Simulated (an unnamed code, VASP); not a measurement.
**Two plane-wave programs on BiO4**

```
CELL_PARAMETERS angstrom
2.78676 0.00000 0.00000
-1.39338 2.41340 0.00000
0.00000 0.00000 8.96077
ATOMIC_POSITIONS crystal
Bi 0.00000 0.00000 0.00000
O 0.33333 0.66667 0.86586
O 0.33333 0.66667 0.37680
O 0.66667 0.33333 0.13414
O 0.66667 0.33333 0.62320
```

Change from the starting cell: species swapped into the Co4H type (P-3m1, No. 164).

Alike in both runs: task relaxation of cell and atoms; functional PBE; k mesh 6 × 6 × 2; occupations gaussian, width 0.1 eV; no spin polarisation.

|  | VASP | unnamed code |
| --- | --- | --- |
| version | VASP 6.6.1 | unnamed code |
| potentials or method | VASP PAW PBE potentials, release 64 (Bi_d, O) | scalar-relativistic, plane waves, PAW |
| plane-wave cutoff (eV) | 600 | 420 |
| valence electrons in the cell | 39 | 39 |

|  | VASP | unnamed code | unnamed code less VASP |
| --- | --- | --- | --- |
| gap on the k mesh at the Fermi level, each at its own relaxed structure (eV) | none | none | - |
| relaxed volume (Å³/atom) | 17.00 | 16.84 | -0.159 |
| relaxed cell length with the largest relative difference (Å) | 8.959 | 8.768 | -0.1909 |
| energy change over the relaxation (meV/atom) | -1872 | -1873 | -0.9 |

A gap of «none» marks a metal or a gap that the smearing closes.

Caveats: the k mesh is coarse (spacing up to 0.43 Å⁻¹), so the values aren't converged; the volume moved by over 15 % (VASP); spin-orbit coupling is left out, which moves the levels of the heavy elements; an odd number of electrons without spin polarisation forces a metal; a magnetic or distorted state may lie lower.

Run times:

- unnamed code: 79 s of wall time on 1 thread of an Intel Xeon at 2.5 GHz (Skylake/Cascade Lake), started by `dft run input.yaml --threads 1 --pin off --max-ram 2560MiB --backend cpu --events-out ev --progress --plain --runs-dir out`.

Each time is that of a single run on a host shared with other jobs, which can slow it. The unnamed code's time covers its whole relaxation, of 20 steps. The unnamed code was a development build.
